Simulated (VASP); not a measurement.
Level of theory: PBE GGA, VASP's PBE PAW potentials (set 64) (plane waves; VASP).

The input files of a VASP run:

**INCAR**
```
ALGO  =  Normal
EDIFF  =  1E-6
ENCUT  =  400
GGA  =  PE
ISIF  =  2
ISMEAR  =  -1
LASPH  =  .True.
LCHARG  =  .False.
LMAXMIX  =  6
LREAL  =  .False.
LWAVE  =  .False.
NELM  =  100
PREC  =  Accurate
SIGMA  =  0.02
SYSTEM  =  KTaO3
```

**POSCAR**
```
KTaO3
1
    3.9900000000     0.0000000000     0.0000000000
    0.0000000000     3.9900000000     0.0000000000
    0.0000000000     0.0000000000     3.9900000000
K Ta O
1 1 3
Direct
  0.0058800000  -0.0086320000   0.0040850000
  0.5038280000   0.5017950000   0.4940900000
  0.5037030000   0.0105460000   0.4959160000
 -0.0057870000   0.4946290000   0.5000180000
  0.4923770000   0.5016620000   0.0058920000
```

KPOINTS:
```
kpoints
0
gamma
  4 4 4
```

POTCAR, in this order: K_sv Ta_pv O (PBE.64 set). Program: vasp_std.

Output of the run:

**OSZICAR**
```
       N       E                     dE             d eps       ncg     rms          rms(c)
DAV:   1     0.293216555281E+03    0.29322E+03   -0.18804E+04  1664   0.138E+03
DAV:   2    -0.338359340193E+02   -0.32705E+03   -0.32007E+03  2008   0.407E+02
DAV:   3    -0.490780715270E+02   -0.15242E+02   -0.15210E+02  2119   0.907E+01
DAV:   4    -0.494827852090E+02   -0.40471E+00   -0.40445E+00  2912   0.123E+01
DAV:   5    -0.494848216799E+02   -0.20365E-02   -0.20364E-02  2105   0.875E-01    0.362E+01
DAV:   6    -0.412162789941E+02    0.82685E+01   -0.41638E+01  2110   0.455E+01    0.147E+01
DAV:   7    -0.410958610583E+02    0.12042E+00   -0.19754E+00  2167   0.936E+00    0.916E+00
DAV:   8    -0.410462851331E+02    0.49576E-01   -0.35097E-01  2149   0.503E+00    0.133E+00
DAV:   9    -0.410403169242E+02    0.59682E-02   -0.30530E-02  2295   0.118E+00    0.273E-01
DAV:  10    -0.410398061705E+02    0.51075E-03   -0.66742E-03  2266   0.618E-01    0.502E-02
DAV:  11    -0.410398818876E+02   -0.75717E-04   -0.34840E-04  2420   0.145E-01    0.383E-02
DAV:  12    -0.410399083142E+02   -0.26427E-04   -0.43472E-05  2457   0.497E-02    0.875E-03
DAV:  13    -0.410399094524E+02   -0.11383E-05   -0.33318E-06  1903   0.123E-02    0.316E-03
DAV:  14    -0.410399093951E+02    0.57352E-07   -0.40281E-07  1318   0.564E-03
   1 F= -.41039909E+02 E0= -.41039909E+02  d E =-.713890E-11
```

### OUTCAR
```
------------------------ aborting loop because EDIFF is reached ----------------------------------------
  FORCE on cell =-STRESS in cart. coord.  units (eV):
  Direction    XX          YY          ZZ          XY          YZ          ZX
  --------------------------------------------------------------------------------------
  Total        0.7628872      0.7303505      0.7735215      0.0125317     -0.0415408      0.0217124
  in kB       19.2420881     18.4214261     19.5103149      0.3160847     -1.0477722      0.5476455
  external PRESSURE =      19.0579430 kB  Pullay stress =       0.0000000 kB
  volume of cell :       63.52
      direct lattice vectors                 reciprocal lattice vectors
     3.990000000  0.000000000  0.000000000     0.250626566  0.000000000  0.000000000
     0.000000000  3.990000000  0.000000000     0.000000000  0.250626566  0.000000000
     0.000000000  0.000000000  3.990000000     0.000000000  0.000000000  0.250626566
 POSITION                                       TOTAL-FORCE (eV/Angst)
 -----------------------------------------------------------------------------------
      0.02346      3.95556      0.01630        -0.088647      0.184348     -0.119972
      2.01027      2.00216      1.97142         0.024670     -0.033312      0.122428
      2.00977      0.04208      1.97870        -0.170389     -0.633714      0.233743
      3.96691      1.97357      1.99507         0.244877      0.290402      0.174476
      1.96458      2.00163      0.02351        -0.010512      0.192276     -0.410675
 -----------------------------------------------------------------------------------
    total drift:                                0.000684      0.000820     -0.000426
  FREE ENERGIE OF THE ION-ELECTRON SYSTEM (eV)
  ---------------------------------------------------
  free  energy   TOTEN  =       -41.0399093951 eV

  energy  without entropy=      -41.0399093951  energy(sigma->0) =      -41.03990940
```
(Selected blocks of OUTCAR.)

File OUTCAR:
```
 val. band max:        1.8012847562   @ k =   0.5000   0.5000   0.5000

 cond. band min:       3.9970583085   @ k =   0.0000   0.0000   0.0000


 Fermi energy:         2.2549550240

 k-point     1 :       0.0000    0.0000    0.0000
  band No.  band energies     occupation
      1     -32.3406      2.00000
      2     -32.3373      2.00000
      3     -32.3359      2.00000
      4     -25.5338      2.00000
      5     -15.7546      2.00000
      6     -15.0557      2.00000
      7     -15.0479      2.00000
      8      -9.0827      2.00000
      9      -9.0823      2.00000
     10      -9.0810      2.00000
     11      -0.6417      2.00000
     12      -0.6379      2.00000
     13      -0.6347      2.00000
     14       0.6795      2.00000
     15       0.7000      2.00000
     16       0.7223      2.00000
     17       1.1018      2.00000
     18       1.1471      2.00000
     19       1.1528      2.00000
     20       3.9971      0.00000
     21       4.0163      0.00000
     22       4.0653      0.00000
     23       8.3996      0.00000

 k-point     2 :       0.2500    0.0000    0.0000
  band No.  band energies     occupation
      1     -32.3820      2.00000
      2     -32.3388      2.00000
      3     -32.3348      2.00000
      4     -25.5199      2.00000
      5     -15.6548      2.00000
      6     -15.0397      2.00000
      7     -14.6877      2.00000
      8      -9.0640      2.00000
      9      -9.0627      2.00000
     10      -9.0110      2.00000
     11      -2.0825      2.00000
     12      -0.7063      2.00000
     13      -0.6930      2.00000
     14      -0.0714      2.00000
     15      -0.0281      2.00000
     16       0.1697      2.00000
     17       0.5093      2.00000
     18       0.9767      2.00000
     19       0.9955      2.00000
     20       4.0829      0.00000
     21       5.4692      0.00000
     22       5.4995      0.00000
     23       9.1863      0.00000

 k-point     3 :       0.0000    0.2500    0.0000
...
```

At this cut-off the stress carries a Pulay error, which pulls relaxed volumes low. Unless said otherwise, spin-orbit coupling is left out, though it shifts the bands of the heavy elements here.

The structure is a typed KTaO3 crystal. The cell was not relaxed at this level, atoms are displaced from their ideal sites.
